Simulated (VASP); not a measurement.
Here is the system:

```xyz
3
Lattice="0.0000 3.1967 3.1967 3.1967 0.0000 3.1967 3.1967 3.1967 0.0000" Properties=species:S:1:pos:R:3 pbc="T T T"
Mg     1.5983     1.5983     1.5983
Mg     4.7950     4.7950     4.7950
Ge     0.0000     3.1967     3.1967
```

Level of theory: revPBE GGA, VASP's PBE PAW potentials (set 64) (plane waves; VASP 6.6.1). Settings: 520 eV cut-off, 6×6×6 Γ-centred mesh, Gaussian smearing of 0.050 eV, potentials Mg Ge_d.

Problem. Give the stress tensor in GPa (positive for a compressed cell).

Solution. 
```
1.60  0.00  0.00
0.00  1.60  0.00
0.00  0.00  1.60
```
The pressure is its mean diagonal, 1.60 GPa.

The compound is Mg2Ge in the antifluorite structure. This cell is one point of a volume scan, at 0.97 of the reference volume.
